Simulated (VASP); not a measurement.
Energy against volume of VN (rock salt). The numbers are results of PBE GGA with D3 dispersion (Becke-Johnson damping), VASP's PBE PAW potentials (set 64) (plane waves; VASP 6.6.1), not measurements. Run with 520 eV cut-off, 15×15×15 Γ-centred mesh, first-order Methfessel-Paxton smearing of 0.10 eV, potentials V_sv N.

```
V (Å³/atom)  E (eV/atom)
-----------  -----------
7.992          -10.07986
8.248          -10.10739
8.503          -10.11607
8.758          -10.10870
```

**Question.** Fit these four points and predict the energy of the run at 9.013 Å³/atom.

**Answer.** A cubic in V^(−2/3), the third-order Birch-Murnaghan form, passes through the four points with V0 = 8.51 Å³/atom and B0 = 335 GPa, and gives -10.0876 eV/atom there. The run gave -10.0876 eV/atom, -0.1 meV/atom from the fit; all five points give B0 = 335 GPa.

The compound is VN in the rock salt structure, which distorts at low temperature. It was relaxed first. The run is not spin-polarised, so no magnetic state was tried.
